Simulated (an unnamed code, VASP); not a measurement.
# Si: VASP beside the unnamed code, part 2 of 2

One calculation is typed for both programs; each brings its own data sets. How far apart do they land? The cell is taken from a series of runs on this material, whose earlier steps may have relaxed, scaled, displaced or heated it; both programs get it as it stands.

VASP 6.6.1 and the unnamed code.

So far. Step 2 (unnamed code: single point, HSE06): The run ends at a pressure of 1.70 GPa.

### 3. VASP: single point, HSE06

Level of this step: HSE06; plane waves and PAW (Si) (VASP).

The same cell, functional, mesh and smearing now go to VASP, with its own data sets.

Lines of VASP's logs that name or quote its potential files are left out.

The run reads the wave functions of an earlier VASP run, which isn't shown here.

Contents of INCAR:

```
SYSTEM = Si
PREC = Accurate
ENCUT = 400
EDIFF = 1E-06
NELM = 100
ISMEAR = -1
SIGMA = 0.02
LREAL = .FALSE.
ALGO = Normal
LHFCALC = .TRUE.
AEXX = 0.25
GGA = PE
HFSCREEN = 0.208
LASPH = .TRUE.
NBANDS = 14
PRECFOCK = Fast
LORBIT = 11
LWAVE = .FALSE.
LCHARG = .FALSE.
KPAR = 8
ISIF = 2
```

Contents of POSCAR:

```
Si
1.0
    3.8035889100      0.0000000000      0.0000000000
    0.0000000000      3.8035889100      0.0000000000
    0.0000000000      0.0000000000      5.4735526925
Si
4
Direct
    0.0000000000      0.0000000000      0.5000000000
    0.5000000000      0.0000000000      0.7500000000
    0.5000000000      0.5000000000      0.0000000000
    0.0000000000      0.5000000000      0.2500000000
```

Contents of KPOINTS:

```
Automatic mesh
0
Gamma
5 5 4
0 0 0
```

The projector-augmented-wave data sets are Si (PBE family, release 64).

Launch:

```
$ mpirun -np 8 vasp_std
```

Numbers of over 12 decimals in the logs are rounded to 6 here.

The log of the run:

```text
[banner, memory and clock lines left out]
running    8 mpi-ranks, on    1 nodes
 distrk:  each k-point on    1 cores,    8 groups
 distr:  one band on    1 cores,    1 groups

 POSCAR found type information on POSCAR Si
 POSCAR found :  1 types and       4 ions
|                                                                             |
|           W    W    AA    RRRRR   N    N  II  N    N   GGGG   !!!           |
|           W    W   A  A   R    R  NN   N  II  NN   N  G    G  !!!           |
|           W    W  A    A  R    R  N N  N  II  N N  N  G       !!!           |
|           W WW W  AAAAAA  RRRRR   N  N N  II  N  N N  G  GGG   !            |
|           WW  WW  A    A  R   R   N   NN  II  N   NN  G    G                |
|           W    W  A    A  R    R  N    N  II  N    N   GGGG   !!!           |
|                                                                             |
|     For optimal performance we recommend to set                             |
|       NCORE = 2 up to number-of-cores-per-socket                            |
|     NCORE specifies how many cores store one orbital (NPAR=cpu/NCORE).      |
|     This setting can greatly improve the performance of VASP for DFT.       |
|     The default, NCORE=1 might be grossly inefficient on modern             |
|     multi-core architectures or massively parallel machines. Do your        |
|     Unfortunately you need to use the default for GW and RPA                |
|     calculations (for HF NCORE is supported but not extensively tested      |
|     yet).                                                                   |
|                                                                             |

 LDA part: xc-table for (Slater+PW92), standard interpolation
 found WAVECAR, reading the header
 POSCAR, INCAR and KPOINTS ok, starting setup
 FFT: planning ... GRIDC
 FFT: planning ... GRID_SOFT
 FFT: planning ... GRID
 reading WAVECAR
 the WAVECAR file was read successfully
 initial charge from wavefunction
 entering main loop
       N       E                     dE             d eps       ncg     rms          rms(c)
DAV:   1    -0.250493396550E+02   -0.25049E+02   -0.65672E-01   504   0.578E+00    0.494E+00
DAV:   2    -0.250552789445E+02   -0.59393E-02   -0.22070E-02   594   0.101E+00    0.321E+00
DAV:   3    -0.250544391180E+02    0.83983E-03   -0.39022E-04   618   0.136E-01    0.191E+00
DAV:   4    -0.250540632268E+02    0.37589E-03   -0.78046E-05   600   0.575E-02    0.111E+00
DAV:   5    -0.250539337841E+02    0.12944E-03   -0.30750E-05   582   0.347E-02    0.634E-01
DAV:   6    -0.250538881443E+02    0.45640E-04   -0.12613E-05   588   0.219E-02    0.360E-01
DAV:   7    -0.250538749739E+02    0.13170E-04   -0.39421E-06   582   0.120E-02    0.207E-01
DAV:   8    -0.250538701062E+02    0.48678E-05   -0.15347E-06   336   0.768E-03    0.118E-01
DAV:   9    -0.250538685399E+02    0.15663E-05   -0.80509E-07   324   0.594E-03    0.658E-02
DAV:  10    -0.250538682511E+02    0.28879E-06   -0.22547E-07   324   0.318E-03
   1 F= -.25053868E+02 E0= -.25053868E+02  d E =-.140615E-11
```

Parts of OUTCAR (step 3):

```text
ion  position               nearest neighbor table
   1  0.000  0.000  0.500-   2 2.34   4 2.34   4 2.34   2 2.34
   2  0.500  0.000  0.750-   1 2.34   3 2.34   3 2.34   1 2.34
   3  0.500  0.500  0.000-   2 2.34   4 2.34   2 2.34   4 2.34
   4  0.000  0.500  0.250-   1 2.34   3 2.34   1 2.34   3 2.34

  LATTYP: Found a simple tetragonal cell.
 ALAT       =     3.8035889100
 C/A-ratio  =     1.4390494930

 Subroutine GETGRP returns: Found 16 space group operations
 (whereof  8 operations were pure point group operations)

The static configuration has the point symmetry D_2d.
 The point group associated with its full space group is D_4h.

 Found     18 irreducible k-points:

   k-points           NKPTS =     18   k-points in BZ     NKDIM =    100   number of bands    NBANDS=     14

   dimension x,y,z NGX =    28 NGY =   28 NGZ =   36
   dimension x,y,z NGXF=    56 NGYF=   56 NGZF=   72

   ENCUT  =  400.0 eV  29.40 Ry    5.42 a.u.   6.20  6.20  8.93*2*pi/ulx,y,z

   NELECT =      16.0000    total number of electrons

 k-points in reciprocal lattice and weights: Automatic mesh
   0.00000000  0.00000000  0.00000000       0.010
   0.20000000  0.00000000  0.00000000       0.040
   0.40000000  0.00000000  0.00000000       0.040
   0.20000000  0.20000000  0.00000000       0.040
   0.40000000  0.20000000  0.00000000       0.080
   0.40000000  0.40000000  0.00000000       0.040
   0.00000000  0.00000000  0.25000000       0.020
   0.20000000  0.00000000  0.25000000       0.080
   0.40000000  0.00000000  0.25000000       0.080
[...]
0.40000000  0.20000000  0.50000000       0.080
   0.40000000  0.40000000  0.50000000       0.040

  exchange ACFDT corr.  =         0.00000000  see jH, gK, PRB 81, 115126

 average (electrostatic) potential at core
       1 -79.4086       2 -79.4086       3 -79.4086       4 -79.4086

 E-fermi :   6.0985

 k-point     1 :       0.0000    0.0000    0.0000
  band No.  band energies     occupation
    ...
      4       2.5131      2.00000
      5       2.5131      2.00000
      6       5.5069      2.00000
      7       5.6311      2.00000
      8       5.6311      2.00000
      9       6.9610      0.00000
     10       6.9610      0.00000
     11       8.8988      0.00000
     12       8.8988      0.00000
     13       8.9716      0.00000
    ...

 k-point     2 :       0.2000    0.0000    0.0000
  band No.  band energies     occupation
    ...
      4       1.1235      2.00000
      5       2.8278      2.00000
      6       3.4192      2.00000
      7       4.2981      2.00000
      8       5.4570      2.00000
      9       7.3135      0.00000
     10       9.3025      0.00000
     11       9.3678      0.00000
     12       9.5171      0.00000
     13       9.6355      0.00000
    ...

 k-point     3 :       0.4000    0.0000    0.0000
  band No.  band energies     occupation
    ...
      4       0.6338      2.00000
      5       0.8251      2.00000
      6       2.2503      2.00000
      7       3.6866      2.00000
      8       4.7560      2.00000
      9       8.2906      0.00000
     10       9.4200      0.00000
     11      10.4960      0.00000
     12      10.6192      0.00000
     13      12.3186      0.00000
    ...

  Total        1.0790766      1.0790766     -0.1414693      0.0000000     -0.0000000      0.0000000
  in kB       21.8326488     21.8326488     -2.8623083      0.0000000     -0.0000000      0.0000000
  external PRESSURE =      13.6009964 kB  Pullay stress =       0.0000000 kB

  energy-cutoff  :      400.00
  volume of cell :       79.19
      direct lattice vectors                 reciprocal lattice vectors
     3.803588910  0.000000000  0.000000000     0.262909590  0.000000000  0.000000000
     0.000000000  3.803588910  0.000000000     0.000000000  0.262909590  0.000000000
     0.000000000  0.000000000  5.473552693     0.000000000  0.000000000  0.182696697

 POSITION                                       TOTAL-FORCE (eV/Angst)
 -----------------------------------------------------------------------------------
      0.00000      0.00000      2.73678         0.000000     -0.000000      0.000000
      1.90179      0.00000      4.10516        -0.000000     -0.000000      0.000000
      1.90179      1.90179      0.00000         0.000000      0.000000      0.000000
      0.00000      1.90179      1.36839        -0.000000     -0.000000      0.000000
 -----------------------------------------------------------------------------------
    total drift:                               -0.000000     -0.000000      0.000001

  FREE ENERGIE OF THE ION-ELECTRON SYSTEM (eV)
  ---------------------------------------------------
  free  energy   TOTEN  =       -25.0538682511 eV

  energy  without entropy=      -25.0538682511  energy(sigma->0) =      -25.05386825

 total charge
# of ion       s       p       d       tot
------------------------------------------
    1        0.759   0.973   0.000   1.732
    2        0.759   0.973   0.000   1.732
    3        0.759   0.973   0.000   1.732
    4        0.759   0.973   0.000   1.732
--------------------------------------------------
tot          3.036   3.892   0.000   6.928

[... 3 further parts left out ...]
```

The run ends at a pressure of 1.36 GPa.

### 4. Differences

Known differences besides the potentials themselves: exact exchange at q = 0 is treated differently, which shows on coarse meshes; VASP keeps PBE cores, the unnamed code makes them for the functional; the cutoff is 600 eV in the unnamed code and 400 eV in VASP; VASP takes a coarser grid for exact exchange (PRECFOCK = Fast). Total energies have different zeros and are not compared.

The two programs side by side:

```
              quantity  unnamed  VASP  difference
        pressure (GPa)    1.70   1.36       +0.34
gap on the k mesh (eV)   1.023  1.034      -0.011
```

A gap on the mesh is an upper bound, since the band edges may lie between its points.

### 5. Summary of results

```yaml
difference_in_gap_on_the_k_mesh_single_point_hse06: -0.011 eV
```

What this shows: The difference in gap on the k mesh is -0.011 eV (single point, HSE06), within the 0.08 eV picked in this series as the mark of a large difference. Such differences can come from data sets, numerical settings and the points named under the comparisons, not from the functional's error against experiment.

[Lines on the potential files, build, host, timing and source positions are cut from VASP's logs without a mark.]

[Logs are printed without paths, hosts, clocks, repeated set-up lines and the standing remarks that a program may print on its own settings, such as how far it seeks lower states.]

[Hosts, paths, dates, database ids (printed as entryN), source tags and the programs' standing remarks are cut or masked in the printed files.]

[VASP runs that did not converge can be left out without a line of their own.]
